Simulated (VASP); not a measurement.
# SrY4 in VASP: notebook, part 2 of 2

VASP 6.6.1.

**5. Single point, PBE**

Input file INCAR:

```
SYSTEM = SrY4
PREC = Accurate ; ENCUT = 400
EDIFF = 1E-6 ; ISMEAR = -1
SIGMA = 0.1482 ; LREAL = Auto
LASPH = .True. ; NELM = 120
ALGO = Normal ; ISIF = 2
LWAVE = .False. ; LCHARG = .False.
GGA = PE ; ISYM = -1
NBANDS = 124 ; GGA_COMPAT = .False.
```

Input file KPOINTS:

```
explicit points
1
Reciprocal
  0.25000000   0.25000000   0.25000000 1
```

Input file POSCAR:

```
SrY4
1.0
    8.8840720000      0.1002130000     -0.0465070000
    0.1002130000      9.6010150000      0.2621380000
   -0.0465070000      0.2621380000      8.8911790000
Y Sr
16 4
Direct
    1.0307326459      0.9370827509      0.2082248355
    0.5873543993      0.5477180979      0.9321875495
    0.8803274475      0.3642559998      0.6982521721
    0.7456638023      0.1125474312      1.0330406831
    0.9334910640      0.6894188292      0.4722418698
    0.7993797385      0.1351656112      0.4336444819
    0.7397281935      0.8541097808      0.7365006271
    0.9658074054      0.6460591264      0.9739189997
    0.4577620358      0.2625239888      0.1243297009
    0.3500726245      0.5604949682      0.2587628477
    0.1561133505      0.3047581663      0.3811034136
    0.7144486997      0.8250725689      0.2109722448
    0.1079064469      0.2682027519     -0.0338648820
    0.0623811688      0.0452843868      0.6809486574
    0.5915690639      0.5647333029      0.5342803293
    0.7395276680      0.4396292656      0.2591785270
    0.3920436241      0.9168865036      0.4440564045
    0.2402423640      0.5774203687      0.7439629920
    0.4824575156      0.2601052295      0.6632814599
    0.3638672846      0.9399983173     -0.0087899370
```

Potentials or basis: VASP PAW PBE potentials, release 64 (Y_sv, Sr_sv).

Run with:

```sh
$ cat potpaw_PBE.64/Y_sv/POTCAR potpaw_PBE.64/Sr_sv/POTCAR > POTCAR
$ mpirun -np 1 vasp_std > vasp.out
```

OUTCAR:

```text
SYSTEM = SrY4
   PREC = Accurate
   ENCUT = 400
   EDIFF = 1E-6
   ISMEAR = -1
   LREAL = Auto
   LASPH = .True.
   NELM = 120
   ISIF = 2
   GGA = PE
   ISYM = -1

 ion  position               nearest neighbor table
   1  0.031  0.937  0.208-  12 3.03   4 3.33   5 3.38   6 3.49  20 3.55   8 3.63  17 3.81  13 3.82
                            11 4.10
   2  0.587  0.548  0.932-  16 3.30   9 3.38  18 3.49   8 3.53  15 3.53  10 3.61   7 3.63   3 3.81
                            19 3.88  12 3.92  20 4.28
   3  0.880  0.364  0.698-  13 3.19   6 3.39  15 3.44  14 3.45   5 3.66  19 3.71   2 3.81  11 3.81
                             8 3.84  18 3.86   4 3.94  16 4.11
   4  0.746  0.113  0.033-   9 3.05  12 3.12   1 3.33   6 3.61  13 3.62   7 3.72  16 3.82  20 3.83
                             3 3.94  19 4.18  14 4.30
   5  0.933  0.689  0.472-  12 3.22  15 3.33   7 3.37   1 3.38  16 3.60   3 3.66  18 3.72  14 4.16
                            11 4.28  17 4.67
   6  0.799  0.135  0.434-  14 3.26  16 3.26   3 3.39   1 3.49   4 3.61  11 3.62  19 3.71   7 3.75
                            12 3.75   9 4.19  17 4.22
   7  0.740  0.854  0.737-   5 3.37   8 3.43  14 3.46   2 3.63  15 3.66   4 3.72   6 3.75  17 4.03
                            20 4.15  12 4.22  19 4.49
   8  0.966  0.646  0.974-  18 3.28   7 3.43   2 3.53  12 3.57   1 3.63  16 3.76  13 3.82   3 3.84
                            10 4.27  20 4.58
   9  0.458  0.263  0.124-   4 3.05  10 3.29  16 3.31   2 3.38  13 3.40  20 3.49  11 3.57  19 4.11
                             6 4.19  17 4.30
  10  0.350  0.560  0.259-  11 3.18  15 3.24   9 3.29   2 3.61  16 3.63  17 3.91  12 4.17  20 4.24
                             8 4.27  18 4.45  19 4.61  18 4.67
  11  0.156  0.305  0.381-  10 3.18   9 3.57   6 3.62  14 3.66  13 3.75   3 3.81  19 3.82  16 4.01
                             1 4.10  17 4.24   5 4.28  18 4.34
  12  0.714  0.825  0.211-   1 3.03   4 3.12   5 3.22   8 3.57  17 3.67  16 3.70   6 3.75  20 3.77
                            15 3.88   2 3.92  10 4.17   7 4.22
  13  0.108  0.268  0.966-   3 3.19   9 3.40  14 3.44   4 3.62  18 3.69  11 3.75   1 3.82   8 3.82
                            20 3.84  19 4.30
  14  0.062  0.045  0.681-   6 3.26  13 3.44   3 3.45   7 3.46  11 3.66  17 3.85  20 3.90   5 4.16
                             4 4.30  19 4.30  18 4.73
  15  0.592  0.565  0.534-  16 3.08  10 3.24  19 3.25   5 3.33   3 3.44   2 3.53  18 3.66   7 3.66
                            17 3.83  12 3.88
  16  0.740  0.440  0.259-  15 3.08   6 3.26   2 3.30   9 3.31   5 3.60  10 3.63  12 3.70   8 3.76
                             4 3.82  11 4.01   3 4.11  19 4.55
  17  0.392  0.917  0.444-  12 3.67   1 3.81  15 3.83  14 3.85  10 3.91  19 4.02  20 4.03   7 4.03
                             6 4.22  11 4.24   9 4.30  18 4.34   5 4.67  20 4.89
  18  0.240  0.577  0.744-   8 3.28   2 3.49  15 3.66  13 3.69   5 3.72  19 3.80   3 3.86  11 4.34
                            17 4.34  20 4.38  10 4.45  10 4.67  14 4.73
  19  0.482  0.260  0.663-  15 3.25   3 3.71   6 3.71  18 3.80  11 3.82   2 3.88  17 4.02   9 4.11
                             4 4.18  20 4.27  14 4.30  13 4.30   7 4.49  16 4.55  10 4.61
  20  0.364  0.940  0.991-   9 3.49   1 3.55  12 3.77   4 3.83  13 3.84  14 3.90  17 4.03   7 4.15
                            10 4.24  19 4.27   2 4.28  18 4.38   8 4.58  17 4.89

IMPORTANT INFORMATION: All symmetrisations will be switched off!
NOSYMM: (Re-)initialisation of all symmetry stuff for point group C_1.

----------------------------------------------------------------------------------------

                                     Primitive cell

  volume of cell :     757.6600

  direct lattice vectors                    reciprocal lattice vectors
     8.884072000  0.100213000 -0.046507000     0.112577710 -0.001192095  0.000624006
     0.100213000  9.601015000  0.262138000    -0.001192095  0.104252188 -0.003079895
    -0.046507000  0.262138000  8.891179000     0.000624006 -0.003079895  0.112565092

  length of vectors
[... 66 lines left out ...]
 SYSTEM =  SrY4
   PREC   = accura    normal or accurate (medium, high low for compatibility)
   ISTART =      0    job   : 0-new  1-cont  2-samecut
   ICHARG =      2    charge: 1-file 2-atom 10-const
   ISPIN  =      1    spin polarized calculation?
   LNONCOLLINEAR =      F non collinear calculations
   LSORBIT =      F    spin-orbit coupling
   LASPH  =      T    aspherical Exc in radial PAW
   ENCUT  =  400.0 eV  29.40 Ry    5.42 a.u.  14.49 15.66 14.51*2*pi/ulx,y,z
   NELM   =    120;   NELMIN=  2; NELMDL= -5     # of ELM steps
   EDIFF  = 0.1E-05   stopping-criterion for ELM
   LREAL  =      T    real-space projection
   EDIFFG = 0.1E-04   stopping-criterion for IOM
   NSW    =      0    number of steps for IOM
   IBRION =     -1    ionic relax: 0-MD 1-quasi-New 2-CG
   NFREE  =      0    steps in history (QN), initial steepest desc. (CG)
   ISIF   =      2    stress and relaxation
   ISYM   =     -1    0-nonsym 1-usesym 2-fastsym
   POTIM  = 0.5000    time-step for ionic-motion
   TEBEG  =    0.0;   TEEND  =   0.0 temperature during run
   PSTRESS=    0.0 pullay stress
   NELECT =     216.0000    total number of electrons
   NUPDOWN=      -1.0000    fix difference up-down
   EMIN   =  10.00;   EMAX   =-10.00  energy-range for DOS
   EFERMI =   0.00;   METHOD = LEGACY
   ISMEAR =    -1;   SIGMA  =   0.15  broadening in eV -4-tet -1-fermi 0-gaus
   EFERMI_NEDOS =   21; number of points for ismear=-14 and -15
   IALGO  =     38    algorithm
   IMIX   =      4    mixing-type and parameters
     AMIX     =   0.40;   BMIX     =  1.00
     AMIX_MAG =   1.60;   BMIX_MAG =  1.00
  volume/ion in A,a.u.               =      37.88       255.65
  Fermi-wavevector in a.u.,A,eV,Ry     =   1.077460  2.036105 15.795286  1.160921
  Thomas-Fermi vector in A             =   2.213373
   LORBIT       =      0    0 simple, 1 ext, 2 COOP (PROOUT), +10 PAW based schemes
   GGA     = PE    functional components
   LHFCALC =     F    Hartree Fock is set to
   AEXX    =    0.0000 exact exchange contribution
   IVDW    =     0    specifies the selected vdW correction
   LEPSILON=     F    determine dielectric tensor
   LRPA    =     F    only Hartree local field effects (RPA)
 non-spin polarized calculation
  energy-cutoff  :      400.00
  volume of cell :      757.66
 maximum number of plane-waves:     13774
 NGX is ok and might be reduce to    60
   NGX = 29   NGY = 31   NGZ = 29

 number of electron     216.0000011 magnetization

 Free energy of the ion-electron system (eV)
  ---------------------------------------------------
  ext. energy  EPLUGINS =         0.00000000
  ---------------------------------------------------
  free energy    TOTEN  =      -103.65694478 eV

  energy without entropy =     -101.13410862  energy(sigma->0) =     -102.39552670

 E-fermi :   2.3776     XC(G=0):  -8.7541

 val. band max:        2.3491618370   @ k =   0.2500   0.2500   0.2500
 cond. band min:       2.4029786498   @ k =   0.2500   0.2500   0.2500
 fundamental gap:      0.0538168128
 Fermi energy:         2.3775815809

 k-point     1 :       0.2500    0.2500    0.2500
  band No.  band energies     occupation
      1     -40.7819      2.00000
      2     -40.7611      2.00000
      3     -40.7494      2.00000
      4     -40.6911      2.00000
      5     -40.5937      2.00000
      6     -40.5497      2.00000
[... 112 lines left out ...]
    119       3.0085      0.02792
    120       3.1103      0.01415
 [bands above 120 left out]

------------------------ aborting loop because EDIFF is reached ----------------------------------------

  FORCE on cell =-STRESS in cart. coord.  units (eV):
  Direction    XX          YY          ZZ          XY          YZ          ZX
  --------------------------------------------------------------------------------------
  -------------------------------------------------------------------------------------
  Total        9.4211124     -2.6239068     -6.1196473      0.7962837     -2.6561209      0.9264241
  in kB       19.9222513     -5.5486155    -12.9408445      1.6838526     -5.6167368      1.9590525
  external PRESSURE =       0.4775971 kB  Pullay stress =       0.0000000 kB

 VOLUME and BASIS-vectors are now :
 -----------------------------------------------------------------------------
  energy-cutoff  :      400.00
  volume of cell :      757.66
      direct lattice vectors                 reciprocal lattice vectors
     8.884072000  0.100213000 -0.046507000     0.112577710 -0.001192095  0.000624006
     0.100213000  9.601015000  0.262138000    -0.001192095  0.104252188 -0.003079895
    -0.046507000  0.262138000  8.891179000     0.000624006 -0.003079895  0.112565092

 POSITION                                       TOTAL-FORCE (eV/Angst)
 -----------------------------------------------------------------------------------
      0.35726      9.05461      2.09558         1.076307      0.730546     -0.016342
      5.22963      5.56187      8.40451         0.589405      0.404421     -0.017975
      7.82492      3.76849      6.26283        -0.201984      0.486003      0.018321
      6.63427      1.16396      0.28859         1.135034      0.891449     -1.016880
      8.34033      6.83646      4.33610         0.888429     -0.234074      0.094845
      7.09512      1.49151      3.85387        -0.373666     -0.840621     -0.614216
[... 12 lines left out ...]
      4.28141      2.71949      5.94310        -0.398334     -0.837199      0.328612
      3.28072      9.32124      9.04251         0.125099     -0.660238     -0.524867
 -----------------------------------------------------------------------------------
    total drift:                                0.000728     -0.000985      0.002375

  FREE ENERGIE OF THE ION-ELECTRON SYSTEM (eV)
  ---------------------------------------------------
  free  energy   TOTEN  =      -103.6569447824 eV

  energy  without entropy=     -101.1341086188  energy(sigma->0) =     -102.39552670
```

Wall time 3.3 min (1 thread of Intel Xeon Platinum 8488C (Sapphire Rapids), shared host); peak memory 0.53 GiB.

Results:

```yaml
Free_energy: -103.6569 eV
Pressure: 0.0 GPa
Largest_force: 1.922 eV/Å
```

Forces on the atoms (eV/Å):
```
Y    1.076  0.731 -0.016
Y    0.589  0.404 -0.018
Y   -0.202  0.486  0.018
Y    1.135  0.891 -1.017
Y    0.888 -0.234  0.095
Y   -0.374 -0.841 -0.614
Y   -0.572  0.243  0.245
Y   -0.166 -0.099  0.686
Y   -0.674  0.000  0.745
Y   -0.592  0.732 -0.724
Y   -0.819 -0.631  0.220
Y   -1.441 -1.266  0.126
Y    0.011  0.304  0.967
Y    0.120 -0.551  0.191
Y    0.116  0.911  0.380
Y    1.063  0.075 -0.556
Sr  -0.063  0.089  0.153
Sr   0.178  0.252 -0.684
Sr  -0.398 -0.837  0.329
Sr   0.125 -0.660 -0.525
```

Levels at points of the mesh, in eV from the Fermi level:
```
           k point  band 104  band 105  band 106  band 107  band 108  band 109  band 110  band 111  band 112  band 113
(0.25, 0.25, 0.25)     -0.23     -0.18     -0.13     -0.09     -0.03      0.03      0.05      0.15      0.19      0.23
```

Caveat: the atoms stand as in a frame of molecular dynamics.

**6. The runs side by side**

```csv
cell,smearing,pressure (GPa),largest force (eV/Å)
"as given, atomic positions A",fermi-dirac 0.206 eV,0.5,2.37
"as given, atomic positions B",fermi-dirac 0.1482 eV,0.2,2.10
"as given, atomic positions C",fermi-dirac 0.1482 eV,0.1,1.45
"as given, atomic positions D",fermi-dirac 0.1482 eV,0.0,1.92
```

Alike in all rows: task single point; level PBE; potentials or basis VASP PAW PBE potentials, release 64 (Y_sv, Sr_sv); no spin polarisation; k mesh 1 × 1 × 1, shifted; cutoff (eV) 400.

Caveats: the atoms stand as in a frame of molecular dynamics; the highest band is partly filled, so the run has too few bands (at least some runs).

Total energies depend on the potentials used, so only differences within one code and one set of settings carry meaning.
